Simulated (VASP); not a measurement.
G0W0@PBE gap of Si (diamond) on a 4×4×4 Γ-centred mesh, against ENCUTGW, at NBANDS = 192 and NOMEGA = 64; VASP with its GW potentials, 350 eV. The gap is the smallest on this mesh. Fit it as a straight line in ENCUTGW^(−3/2).

```json
[
 {"ENCUTGW": "120", "gap (eV)": "1.141"},
 {"ENCUTGW": "160", "gap (eV)": "1.178"},
 {"ENCUTGW": "200", "gap (eV)": "1.193"},
 {"ENCUTGW": "250", "gap (eV)": "1.200"}
]
```

**Question.** Fit the rows as the text says and predict the value at 300.

**Answer.** The line's intercept is 1.233 eV. The line misses the rows by up to 0.003 and gives 1.210 at 300. The run gave 1.201, -0.009 from the line. At this fixed NBANDS the gap levels off faster than the line, so the intercept is too high to be taken as the limit in ENCUTGW.

Left out are failed runs, those that VASP or the mesh makes unfit, and the lowest settings.

The compound is Si in the diamond structure. The cell was not relaxed at this level.
